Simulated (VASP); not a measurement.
Computed with LDA (Ceperley-Alder, Perdew-Zunger), VASP's LDA PAW potentials (set 64) (plane waves; VASP).

VASP input:

File KPOINTS:
```
K-points
0
gamma
 11 11 11
0 0 0
```

**INCAR**
```
IBRION=2
NELM=100
EDIFF=1E-6
ISMEAR=1
SYSTEM=SnTe
LMAXMIX=4   ! l cut-off of mixed one-centre charges
EDIFFG=-0.02   ! ionic stop
SIGMA=0.1   ! width (eV)
PREC=Accurate
ISIF=3   ! ions, shape and volume
ENCUT=500
LCHARG=F
LWAVE=F
LASPH=T   ! aspherical one-centre terms
ALGO=Normal   ! blocked Davidson
LREAL=F   ! projection in real space or not
NSW=40   ! most ionic steps
PSTRESS=300
```

### POSCAR
```
SnTe
1.0
  0.0000000000   2.8157662755   2.8157662755
  2.8157662755   0.0000000000   2.8157662755
  2.8157662755   2.8157662755   0.0000000000
Sn Te
1 1
direct
  0.0000000000   0.0000000000   0.0000000000
  0.5000000000   0.5000000000   0.5000000000
```

POTCAR, in this order: Sn_d Te (LDA.64 set). Program: vasp_std.

Output

File OSZICAR:
```
       N       E                     dE             d eps       ncg     rms          rms(c)
DAV:   1     0.123908672003E+03    0.12391E+03   -0.97577E+03  1608   0.180E+03
DAV:   2     0.268762174904E+01   -0.12122E+03   -0.11863E+03  1670   0.390E+02
DAV:   3    -0.747168457303E+01   -0.10159E+02   -0.99853E+01  2072   0.989E+01
DAV:   4    -0.772846557588E+01   -0.25678E+00   -0.25640E+00  1832   0.164E+01
DAV:   5    -0.773795896850E+01   -0.94934E-02   -0.94930E-02  2264   0.320E+00    0.102E+01
DAV:   6    -0.769592639285E+01    0.42033E-01   -0.20927E-02  2074   0.143E+00    0.624E+00
DAV:   7    -0.767641235716E+01    0.19514E-01   -0.22059E-02  1930   0.123E+00    0.163E-01
DAV:   8    -0.767599846001E+01    0.41390E-03   -0.22024E-03  2048   0.522E-01    0.104E-01
DAV:   9    -0.767601146212E+01   -0.13002E-04   -0.16428E-04  1910   0.858E-02    0.488E-02
DAV:  10    -0.767600994147E+01    0.15207E-05   -0.63401E-06  1934   0.214E-02    0.229E-02
DAV:  11    -0.767601014026E+01   -0.19879E-06   -0.11950E-06  1174   0.817E-03
   1 F= 0.68445571E+00 E0= 0.68459951E+00  d E =0.684456E+00
```

### OUTCAR
```
------------------------ aborting loop because EDIFF is reached ----------------------------------------
  FORCE on cell =-STRESS in cart. coord.  units (eV):
  Direction    XX          YY          ZZ          XY          YZ          ZX
  --------------------------------------------------------------------------------------
  Total        8.3725098      8.3725098      8.3725098      0.0000000     -0.0000000     -0.0000000
  in kB      300.4321740    300.4321740    300.4321740      0.0000000     -0.0000000     -0.0000000
  external PRESSURE =       0.4321740 kB  Pullay stress =     300.0000000 kB
  volume of cell :       44.65
      direct lattice vectors                 reciprocal lattice vectors
     0.000000000  2.815766276  2.815766276    -0.177571556  0.177571556  0.177571556
     2.815766276  0.000000000  2.815766276     0.177571556 -0.177571556  0.177571556
     2.815766276  2.815766276  0.000000000     0.177571556  0.177571556 -0.177571556
 POSITION                                       TOTAL-FORCE (eV/Angst)
 -----------------------------------------------------------------------------------
      0.00000      0.00000      0.00000        -0.000000      0.000000     -0.000000
      2.81577      2.81577      2.81577         0.000000     -0.000000      0.000000
 -----------------------------------------------------------------------------------
    total drift:                               -0.000000      0.000000      0.000000
  FREE ENERGIE OF THE ION-ELECTRON SYSTEM (eV)
  ---------------------------------------------------
  free  energy   TOTEN  =        -7.6760101403 eV

  energy  without entropy=       -7.6755787437  energy(sigma->0) =       -7.67586634
  enthalpy is  TOTEN    =         0.6844557088 eV   P V=        8.3604658490

 reached required accuracy - stopping structural energy minimisation
```
(Selected blocks of OUTCAR.)

**OUTCAR**
```
 val. band max:       11.6765587409   @ k =  -0.3636   0.0909   0.0000

 cond. band min:      11.7976885656   @ k =  -0.4545   0.1818   0.0909


 Fermi energy:        11.7831841054

 k-point     1 :       0.0000    0.0000    0.0000
  band No.  band energies     occupation
      1     -10.5093      2.00000
      2     -10.5093      2.00000
      3     -10.4709      2.00000
      4     -10.4709      2.00000
      5     -10.4709      2.00000
      6      -4.1239      2.00000
      7       8.6261      2.00000
      8       8.6261      2.00000
      9       8.6261      2.00000
     10       8.7900      2.00000
     11      15.7094      0.00000
     12      15.7094      0.00000
     13      15.7096      0.00000
     14      15.8809      0.00000

 k-point     2 :       0.0909    0.0000    0.0000
  band No.  band energies     occupation
      1     -10.5113      2.00000
      2     -10.5113      2.00000
      3     -10.4708      2.00000
      4     -10.4691      2.00000
      5     -10.4691      2.00000
      6      -4.0153      2.00000
      7       7.0259      2.00000
      8       8.6400      2.00000
      9       8.6400      2.00000
     10      10.1612      2.00000
     11      15.0396      0.00000
     12      15.0465      0.00000
     13      15.0465      0.00000
     14      15.8686      0.00000

 k-point     3 :       0.1818    0.0000    0.0000
  band No.  band energies     occupation
      1     -10.5175      2.00000
      2     -10.5175      2.00000
      3     -10.4705      2.00000
      4     -10.4636      2.00000
      5     -10.4636      2.00000
      6      -3.6935      2.00000
      7       5.2989      2.00000
      8       8.6924      2.00000
      9       8.6924      2.00000
     10      11.1182      2.00000
     11      13.9288      0.00000
     12      13.9288      0.00000
     13      14.2638      0.00000
     14      15.9726      0.00000

 k-point     4 :       0.2727    0.0000    0.0000
  band No.  band energies     occupation
...
```

Unless said otherwise, spin-orbit coupling is left out, though it shifts the bands of the heavy elements here.

The compound is SnTe in the rock salt structure, which distorts at low temperature. It was relaxed first under an external pressure of 30 GPa. Real SnTe has left rock salt for other structures well below this pressure, so the compressed cell is hypothetical, kept in rock salt by its symmetry.
